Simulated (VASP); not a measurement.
Level of theory: optB88-vdW, VASP's PBE PAW potentials (set 64) (plane waves; VASP 6.6.1).

VASP input:

INCAR:
```
AGGAC = 0.0
ALGO = Normal
EDIFF = 1E-6
EDIFFG = -0.02
ENCUT = 480
GGA = BO
IBRION = 2
ISIF = 3
ISMEAR = 0
LASPH = T
LCHARG = F
LMAXMIX = 6
LREAL = F
LUSE_VDW = T
LWAVE = F
NELM = 100
NSW = 60
PARAM1 = 0.1833333333
PARAM2 = 0.22
PREC = Accurate
SIGMA = 0.05
SYSTEM = WS2
```

**POSCAR**
```
WS2
1.0
  3.1456914418   0.0000000000   0.0000000000
 -1.5728457209   2.7242486792   0.0000000000
  0.0000000000   0.0000000000  12.3155605594
W S
2 4
Cart
  1.5728472937   0.9080819850   9.2366704196
 -0.0000015728   1.8161666942   3.0788901398
  1.5728472937   0.9080819850   4.6485901479
 -0.0000015728   1.8161666942  10.8063704276
 -0.0000015728   1.8161666942   7.6669704115
  1.5728472937   0.9080819850   1.5091901318
```

File KPOINTS:
```
Automatic mesh
0
Gamma
7 7 2
0 0 0
```

POTCAR, in this order: W_sv S (PBE.64 set). Program: vasp_std.

Energy and stress use the plane-wave basis of the starting cell.

What does the run give for the energy per atom (σ→0), volume per atom?

| Item | Result |
|---|---|
| energy per atom (σ→0) | -5.780 eV/atom |
| volume per atom | 18.42 Å³/atom |

OSZICAR:
```
...
DAV:   1    -0.346820321778E+02   -0.29001E-02   -0.80801E-02  1071   0.222E+00    0.461E-01
DAV:   2    -0.346798235274E+02    0.22087E-02   -0.15023E-02  1159   0.812E-01    0.242E-01
DAV:   3    -0.346794244256E+02    0.39910E-03   -0.11807E-03  1143   0.170E-01    0.748E-02
DAV:   4    -0.346793066599E+02    0.11777E-03   -0.38412E-04  1107   0.103E-01    0.480E-02
DAV:   5    -0.346792971840E+02    0.94759E-05   -0.26639E-05  1263   0.364E-02    0.332E-02
DAV:   6    -0.346792908767E+02    0.63073E-05   -0.14209E-05  1108   0.204E-02    0.502E-03
DAV:   7    -0.346792902719E+02    0.60476E-06   -0.29981E-06   773   0.104E-02
  12 F= -.34679290E+02 E0= -.34679290E+02  d E =-.388781E-03
```

The compound is WS2 in the 2H layered structure. This run relaxes it. Symmetry was kept, so distortions that lower it aren't found. The start is the result of an earlier pass.
